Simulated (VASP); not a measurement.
All values below come from PBE GGA, VASP's PBE PAW potentials (set 64) (plane waves; VASP).

The input files of a VASP run:

INCAR:
```
SYSTEM  =  Al16
PREC  =  Normal; ENCUT  =  400; LREAL  =  .False.
LASPH  =  .True.
EDIFF  =  1E-5; NELM  =  100; NELMIN  =  4
ALGO  =  Normal
ISMEAR  =  1; SIGMA  =  0.1
GGA  =  PE
IBRION  =  2; NSW  =  50; ISIF  =  2
EDIFFG  =  -0.03
LWAVE  =  .True.; LCHARG  =  .False.
DIPOL  =  0.5 0.5 0.5
LDIPOL  =  .True.; IDIPOL  =  3
```

File POSCAR:
```
Al16
1
    5.7074358814     0.0000000000     0.0000000000
    0.0000000000     5.7074358814     0.0000000000
    0.0000000000     0.0000000000    20.0044478447
Al
16
Direct
  0.2500000000   0.2500000000   0.3486920000
  0.7500000000   0.2500000000   0.3486920000
  0.2500000000   0.7500000000   0.3486920000
  0.7500000000   0.7500000000   0.3486920000
  0.0000000000   0.0000000000   0.4495640000
  0.5000000000   0.0000000000   0.4495640000
  0.0000000000   0.5000000000   0.4495640000
  0.5000000000   0.5000000000   0.4495640000
  0.2500000000   0.2500000000   0.5504360000
  0.7500000000   0.2500000000   0.5504360000
  0.2500000000   0.7500000000   0.5504360000
  0.7500000000   0.7500000000   0.5504360000
  0.0000000000   0.0000000000   0.6513080000
  0.5000000000   0.0000000000   0.6513080000
  0.0000000000   0.5000000000   0.6513080000
  0.5000000000   0.5000000000   0.6513080000
```

### KPOINTS
```
K-points
0
Gamma
  5 5 1
```

POTCAR, in this order: Al (PBE.64 set). Program: vasp_std.

Question: What will the output report for the number of irreducible k-points (NKPTS), largest plane-wave count, number of space-group operations, FFT grid (NGX, NGY, NGZ)?

Answer: 
The number of irreducible k-points (NKPTS) comes out as 6. The largest plane-wave count is 11869, the number of space-group operations is 16 and the FFT grid (NGX, NGY, NGZ) is 28 × 28 × 98.

The cell is a thin slab with vacuum, built from Al (fcc): (100) face.
